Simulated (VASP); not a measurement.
Calculation: HSE06 screened hybrid, VASP's PBE PAW potentials (set 64) (plane waves; VASP).

Input for VASP

### POSCAR
```
GeSi63
1
   10.9370747000     0.0000000000     0.0000000000
    0.0000000000    10.9370747000     0.0000000000
    0.0000000000     0.0000000000    10.9370747000
Si Ge
63 1
Direct
  0.5000074192   0.0001532167   0.0003017241
  0.6258798362   0.1258318602   0.1260202960
  0.7499932807   0.2499802428   0.0002551799
  0.8741670076   0.3741379632   0.1259759304
  0.7499930693   0.0000793198   0.2501789718
  0.8742975193   0.1258276172   0.3741644651
  0.0000094911   0.0000036057   0.9999879515
  0.1260235860   0.1260276798   0.1259978102
  0.2501459672   0.2501094554   0.0000565368
  0.3741121100   0.3740596680   0.1262485871
  0.4999700581   0.4999448013   0.0001771642
  0.6259836389   0.6259856327   0.1260389392
  0.7499570956   0.7499617037   0.9999213291
  0.8740094346   0.8740106592   0.1260247923
  0.2501624380   0.0001384762   0.2501906955
  0.3741880856   0.1263267556   0.3741913746
  0.5004121106   0.2497766639   0.2497759631
  0.6285164803   0.3719029268   0.3719534251
  0.7504787066   0.4999420729   0.2496515924
  0.8739922866   0.6260507709   0.3741298434
  0.5000004687   0.0000283563   0.5000096819
  0.6259269737   0.1261028693   0.6259457497
  0.7505384423   0.2495717336   0.4998862141
  0.8740672913   0.3740085922   0.6260384564
  0.7499023545   0.9999930564   0.7499519883
  0.8740081057   0.1260173306   0.8740113836
  0.9999185786   0.5000027276   0.0003574824
  0.1257547912   0.6258921223   0.1258937284
  0.2500151281   0.7500470194   0.0002688952
  0.3741453673   0.8743583241   0.1258975273
  0.0000224002   0.2501288191   0.2501190013
  0.1261627761   0.3741161048   0.3741179502
  0.2496156376   0.5003024189   0.2496168868
  0.3714936924   0.6287510729   0.3715801222
  0.4998919487   0.7505783669   0.2495252001
  0.6259992564   0.8739321203   0.3741688774
  0.9998243647   0.9999665930   0.5000820779
  0.1256988700   0.1256644160   0.6258494864
  0.2494762130   0.2495671596   0.5004048997
  0.3709304565   0.3714296242   0.6293717124
  0.6286350031   0.6285565058   0.6292482045
  0.7503696813   0.7503381825   0.5004008573
  0.8741108869   0.8742263923   0.6258832773
  0.2500992552   0.0001231704   0.7499787586
  0.3741414947   0.1257195403   0.8744232958
  0.4998333947   0.2493848870   0.7507900735
  0.6260114430   0.3739540094   0.8741877795
  0.7508029617   0.5000327210   0.7509130963
  0.8744371550   0.6259272174   0.8744338421
  0.0001337405   0.7500316768   0.2501398241
  0.1257347040   0.8744455922   0.3741631842
  0.0000113067   0.5000029622   0.4999984724
  0.1259558999   0.6260685937   0.6259389576
  0.2494159971   0.7506911807   0.4998356156
  0.3740734207   0.8739989068   0.6260021652
  0.0001736386   0.2500375246   0.7500185123
  0.1255958903   0.3741346518   0.8745960649
  0.2490603520   0.5001150469   0.7510413027
  0.3740294117   0.6261010916   0.8742376912
  0.5001588758   0.7507840065   0.7508947020
  0.6259106238   0.8745098304   0.8744895760
  0.9998725937   0.7500181783   0.7499314290
  0.1260199844   0.8740120598   0.8739952592
  0.4995595466   0.5001401518   0.5008241650
```

**KPOINTS**
```
Automatic mesh
0
G
  1 1 1
0 0 0
```

INCAR:
```
# general
SYSTEM   = GeSi63
PREC     = Normal
ENCUT    = 400   # plane-wave cut-off (eV)
LREAL    = Auto
LASPH    = .TRUE.
ISYM     = 0
NELECT   = 258.0

# electronic loop
EDIFF    = 1E-5   # SCF stop (eV)
NELM     = 50
NELMIN   = 4
ALGO     = Normal   # blocked Davidson
LMAXMIX  = 4   # l cut-off of mixed one-centre charges

# smearing
ISMEAR   = 0   # Gaussian
SIGMA    = 0.05

# functional
GGA      = PE   # PBE
LHFCALC  = .TRUE.
AEXX     = 0.25
HFSCREEN = 0.2
PRECFOCK = Fast

# ions
ISIF     = 0

# output
LWAVE    = .FALSE.
LCHARG   = .FALSE.
```

POTCAR, in this order: Si Ge (PBE.64 set). Program: vasp_gam. Read from the step before: WAVECAR.

Output of the run:

File OUTCAR:
```
 ion  position               nearest neighbor table
   1  0.500  0.000  0.000-  30 2.38   2 2.38  45 2.38  61 2.38
   2  0.626  0.126  0.126-  17 2.36   5 2.36   3 2.36   1 2.38
   3  0.750  0.250  0.000-   2 2.36  47 2.36   4 2.36  26 2.36
   4  0.874  0.374  0.126-  19 2.36  31 2.36   3 2.36  27 2.38
   5  0.750  0.000  0.250-   2 2.36   6 2.36  36 2.36  14 2.36
   6  0.874  0.126  0.374-  23 2.36   5 2.36  31 2.36  37 2.38
   7  0.000  0.000  1.000-  26 2.39  63 2.39  14 2.39   8 2.39
   8  0.126  0.126  0.126-   9 2.36  15 2.36  31 2.36   7 2.39
   9  0.250  0.250  0.000-  45 2.36  57 2.36  10 2.36   8 2.36
  10  0.374  0.374  0.126-   9 2.36  33 2.36  17 2.36  11 2.39
  11  0.500  0.500  0.000-  10 2.39  12 2.39  47 2.39  59 2.39
  12  0.626  0.626  0.126-  13 2.36  19 2.36  35 2.36  11 2.39
  13  0.750  0.750  1.000-  49 2.36  61 2.36  12 2.36  14 2.36
  14  0.874  0.874  0.126-  13 2.36  50 2.36   5 2.36   7 2.39
  15  0.250  0.000  0.250-  30 2.36  51 2.36  16 2.36   8 2.36
  16  0.374  0.126  0.374-  17 2.36  39 2.36  15 2.36  21 2.39
  17  0.500  0.250  0.250-  18 2.35   2 2.36  16 2.36  10 2.36
  18  0.629  0.372  0.372-  23 2.35  19 2.35  17 2.35  64 2.44
  19  0.750  0.500  0.250-  18 2.35   4 2.36  20 2.36  12 2.36
  20  0.874  0.626  0.374-  19 2.36  50 2.36  42 2.36  52 2.39
  21  0.500  0.000  0.500-  16 2.39  36 2.39  22 2.39  55 2.39
  22  0.626  0.126  0.626-  25 2.36  23 2.36  46 2.36  21 2.39
  23  0.751  0.250  0.500-  18 2.35   6 2.36  24 2.36  22 2.36
  24  0.874  0.374  0.626-  56 2.36  23 2.36  48 2.36  52 2.39
  25  0.750  1.000  0.750-  61 2.36  43 2.36  22 2.36  26 2.36
  26  0.874  0.126  0.874-  56 2.36  25 2.36   3 2.36   7 2.39
  27  1.000  0.500  0.000-   4 2.38  28 2.38  57 2.38  49 2.38
  28  0.126  0.626  0.126-  33 2.36  50 2.36  29 2.36  27 2.38
  29  0.250  0.750  0.000-  59 2.36  28 2.36  30 2.36  63 2.36
  30  0.374  0.874  0.126-  35 2.36  15 2.36  29 2.36   1 2.38
  31  0.000  0.250  0.250-   4 2.36   6 2.36  32 2.36   8 2.36
  32  0.126  0.374  0.374-  31 2.36  33 2.36  39 2.36  52 2.39
  33  0.250  0.500  0.250-  34 2.35  28 2.36  10 2.36  32 2.36
  34  0.371  0.629  0.372-  54 2.35  35 2.35  33 2.35  64 2.44
  35  0.500  0.751  0.250-  34 2.35  30 2.36  36 2.36  12 2.36
  36  0.626  0.874  0.374-  35 2.36   5 2.36  42 2.36  21 2.39
  37  1.000  1.000  0.500-  43 2.38   6 2.38  38 2.38  51 2.38
  38  0.126  0.126  0.626-  39 2.36  56 2.36  44 2.36  37 2.38
  39  0.249  0.250  0.500-  40 2.35  38 2.36  32 2.36  16 2.36
...
```

File OSZICAR:
```
       N       E                     dE             d eps       ncg     rms          rms(c)
DAV:   1    -0.383056891699E+03   -0.38306E+03   -0.12851E+01   324   0.813E+00    0.194E+01
DAV:   2    -0.383154293664E+03   -0.97402E-01   -0.29582E-01   387   0.118E+00    0.126E+01
DAV:   3    -0.383141136093E+03    0.13158E-01   -0.11504E-02   351   0.199E-01    0.751E+00
DAV:   4    -0.383134989865E+03    0.61462E-02   -0.17841E-03   360   0.872E-02    0.434E+00
DAV:   5    -0.383132802833E+03    0.21870E-02   -0.59509E-04   342   0.513E-02    0.248E+00
DAV:   6    -0.383132074475E+03    0.72836E-03   -0.21055E-04   351   0.305E-02    0.141E+00
DAV:   7    -0.383131823374E+03    0.25110E-03   -0.81645E-05   333   0.189E-02    0.800E-01
DAV:   8    -0.383131748233E+03    0.75141E-04   -0.27022E-05   234   0.110E-02    0.458E-01
DAV:   9    -0.383131729294E+03    0.18939E-04   -0.11821E-05   180   0.740E-03    0.260E-01
DAV:  10    -0.383131725915E+03    0.33791E-05   -0.42635E-06   180   0.448E-03
   1 F= -.38313173E+03 E0= -.38313173E+03  d E =-.120834E-05
```

**OUTCAR**
```
------------------------ aborting loop because EDIFF is reached ----------------------------------------
  volume of cell :     1308.29
      direct lattice vectors                 reciprocal lattice vectors
    10.937074700  0.000000000  0.000000000     0.091432127  0.000000000  0.000000000
     0.000000000 10.937074700  0.000000000     0.000000000  0.091432127  0.000000000
     0.000000000  0.000000000 10.937074700     0.000000000  0.000000000  0.091432127
 POSITION                                       TOTAL-FORCE (eV/Angst)
 -----------------------------------------------------------------------------------
      5.46862      0.00168      0.00330         0.000414     -0.001174      0.003373
      6.84529      1.37623      1.37829         0.011761      0.012236      0.009524
      8.20273      2.73405      0.00279        -0.002509      0.004264     -0.002835
      9.56083      4.09197      1.37781        -0.012135     -0.007429      0.012582
      8.20273      0.00087      2.73623        -0.000723     -0.001981     -0.000309
      9.56226      1.37619      4.09226        -0.013114      0.010615     -0.004571
      0.00010      0.00004     10.93694         0.000390      0.000336      0.001673
      1.37833      1.37837      1.37805         0.006011      0.005544      0.009353
      2.73587      2.73547      0.00062        -0.002552      0.000702     -0.000720
      4.09169      4.09112      1.38079        -0.008217     -0.005951      0.009085
      5.46821      5.46793      0.00194         0.001574      0.003337     -0.002230
      6.84643      6.84645      1.37850         0.005828      0.006989      0.016652
      8.20234      8.20239     10.93621         0.001456      0.003038      0.005346
      9.55911      9.55912      1.37834        -0.004087     -0.004177      0.007080
      2.73605      0.00151      2.73635        -0.002273     -0.001282      0.000642
      4.09252      1.38165      4.09256        -0.013191      0.003532     -0.009393
      5.47304      2.73183      2.73182        -0.004507     -0.001780     -0.000206
      6.87413      4.06753      4.06808        -0.050478      0.028656      0.033378
      8.20804      5.46790      2.73046        -0.001240     -0.000946      0.001739
      9.55892      6.84716      4.09189        -0.013356      0.005662     -0.007810
      5.46854      0.00031      5.46864         0.002096      0.001986      0.002846
      6.84581      1.37920      6.84602         0.007087      0.011079      0.011280
      8.20870      2.72958      5.46729        -0.001075      0.002382     -0.000101
      9.55974      4.09056      6.84703        -0.013197     -0.004198      0.008601
      8.20174     10.93700      8.20228         0.000818      0.001480      0.000275
      9.55909      1.37826      9.55913        -0.004311      0.006396     -0.003887
     10.93618      5.46857      0.00391         0.000745      0.001184      0.001093
      1.37539      6.84543      1.37691         0.014362      0.008842      0.013921
      2.73443      8.20332      0.00294         0.002449     -0.001003     -0.004440
      4.09206      9.56292      1.37695        -0.010290     -0.012677      0.014133
      0.00024      2.73568      2.73557        -0.000356     -0.001662      0.002556
      1.37985      4.09174      4.09176         0.009494     -0.007723     -0.007271
      2.73006      5.47184      2.73008        -0.002257     -0.001542      0.001920
      4.06305      6.87670      4.06400         0.033873     -0.044004      0.040310
      5.46736      8.20913      2.72908        -0.001788     -0.003731      0.003140
      6.84660      9.55826      4.09231         0.008300     -0.010511     -0.009750
     10.93515     10.93671      5.46944         0.002187      0.003273      0.000733
      1.37478      1.37440      6.84496         0.011763      0.013748      0.013695
      2.72854      2.72953      5.47297         0.000034      0.000295     -0.001165
      4.05689      4.06235      6.88349         0.049132      0.034697     -0.054500
      6.87543      6.87457      6.88213        -0.037011     -0.032855     -0.049754
      8.20685      8.20650      5.47292         0.002213      0.004518     -0.003776
      9.56022      9.56148      6.84533        -0.010839     -0.009432      0.013193
      2.73535      0.00135      8.20257        -0.000247     -0.002119     -0.000525
      4.09201      1.37500      9.56363        -0.006660      0.009767     -0.010648
      5.46672      2.72754      8.21145        -0.001905      0.003412     -0.002700
      6.84673      4.08996      9.56106         0.007484     -0.003143     -0.014385
      8.21159      5.46890      8.21279        -0.004285      0.007365     -0.003599
      9.56378      6.84581      9.56375        -0.011989      0.005043     -0.008247
      0.00146      8.20315      2.73580        -0.004299     -0.000249      0.000676
      1.37517      9.56388      4.09225         0.009686     -0.010918     -0.005156
      0.00012      5.46857      5.46852         0.000555      0.002172      0.003599
      1.37759      6.84736      6.84594         0.014667      0.005066      0.010731
      2.72788      8.21037      5.46674         0.002259     -0.003053     -0.000476
      4.09127      9.55899      6.84663        -0.007358     -0.010387      0.010534
      0.00190      2.73468      8.20301        -0.002665      0.002974     -0.000821
      1.37365      4.09194      9.56552         0.008146     -0.006396     -0.012462
      2.72399      5.46980      8.21419         0.007126     -0.006137     -0.005493
      4.09079      6.84771      9.56160        -0.006408      0.004205     -0.014537
      5.47027      8.21138      8.21259         0.002965     -0.001203     -0.001147
      6.84563      9.56458      9.56436         0.005038     -0.011420     -0.009066
     10.93568      8.20300      8.20206         0.004026     -0.001438      0.001143
      1.37829      9.55914      9.55895         0.007292     -0.004408     -0.004099
      5.46372      5.47007      5.47755         0.014091      0.000131     -0.008729
 -----------------------------------------------------------------------------------
    total drift:                               -0.035663     -0.030970      0.009139
  FREE ENERGIE OF THE ION-ELECTRON SYSTEM (eV)
  ---------------------------------------------------
  free  energy   TOTEN  =      -383.1317259145 eV

  energy  without entropy=     -383.1317247062  energy(sigma->0) =     -383.13172531

  exchange ACFDT corr.  =         0.00000000  see jH, gK, PRB 81, 115126
```
(Selected blocks of OUTCAR.)

File OUTCAR:
```
 val. band max:        6.2564832591   @ k =   0.0000   0.0000   0.0000

 cond. band min:       6.5923971105   @ k =   0.0000   0.0000   0.0000


 Fermi energy:         6.4205998555

 k-point     1 :       0.0000    0.0000    0.0000
  band No.  band energies     occupation
      1      -7.9275      2.00000
      2      -6.7706      2.00000
      3      -6.7704      2.00000
      4      -6.7704      2.00000
      5      -6.7370      2.00000
      6      -6.7133      2.00000
      7      -6.7131      2.00000
      8      -5.7296      2.00000
      9      -5.7295      2.00000
     10      -5.7290      2.00000
     11      -5.7112      2.00000
     12      -5.7111      2.00000
     13      -5.7108      2.00000
     14      -5.6975      2.00000
     15      -5.6972      2.00000
     16      -5.6970      2.00000
     17      -5.6891      2.00000
     18      -5.6128      2.00000
     19      -5.6124      2.00000
     20      -5.4002      2.00000
     21      -5.4000      2.00000
     22      -5.3998      2.00000
     23      -5.3300      2.00000
     24      -3.4109      2.00000
     25      -3.4108      2.00000
     26      -3.4015      2.00000
     27      -3.3619      2.00000
     28      -3.3617      2.00000
     29      -3.3615      2.00000
     30      -3.2427      2.00000
     31      -3.2425      2.00000
     32      -3.2423      2.00000
     33      -3.2324      2.00000
     34      -3.1949      2.00000
     35      -3.1947      2.00000
     36      -3.1943      2.00000
     37      -3.1758      2.00000
     38      -3.1753      2.00000
     39      -3.1751      2.00000
     40      -3.1682      2.00000
     41      -3.1681      2.00000
     42      -2.4592      2.00000
     43      -2.3710      2.00000
     44      -2.3707      2.00000
     45      -2.3706      2.00000
     46      -0.8716      2.00000
     47      -0.7879      2.00000
     48      -0.7877      2.00000
     49      -0.7873      2.00000
     50      -0.7866      2.00000
     51      -0.7864      2.00000
...
```

The cell is charged, with a uniform compensating background. The supercell is sampled at Γ alone, which is coarse: total energies, pressure and levels can be off, energies of defects by several tenths of an eV.

The cell is a supercell with a defect, built from Si (diamond): Ge_Si, charge -2. The cell's shape comes from a PBE relaxation. The run is not spin-polarised, so no state with unpaired spins was tried. Ge has as many valence electrons as Si, so the two added electrons fill a level that derives from the conduction band (band 129, at 6.26 eV). The output calls it the valence band maximum, but the valence bands end at band 128, at 5.22 eV, and the spacing to the next empty level isn't silicon's band gap.
